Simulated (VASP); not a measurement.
Level of theory: PBE GGA, VASP's PBE PAW potentials (set 64) (plane waves; VASP 6.6.1).

Gaps are without spin-orbit coupling.

```json
{
 "volume_per_atom": "9.76 Å³/atom",
 "band gap (over mesh and band path)": "1.19 eV",
 "smallest direct gap (over mesh and band path)": "1.19 eV"
}
```

Question: Which relaxed crystal gives these values?
A. GeO2, P4_2/mnm (136)
B. LiI, Fm-3m (225)
C. LaAlO3, Pm-3m (221)
D. ZrO2, Fm-3m (225)

Answer: A, GeO2, P4_2/mnm (136)
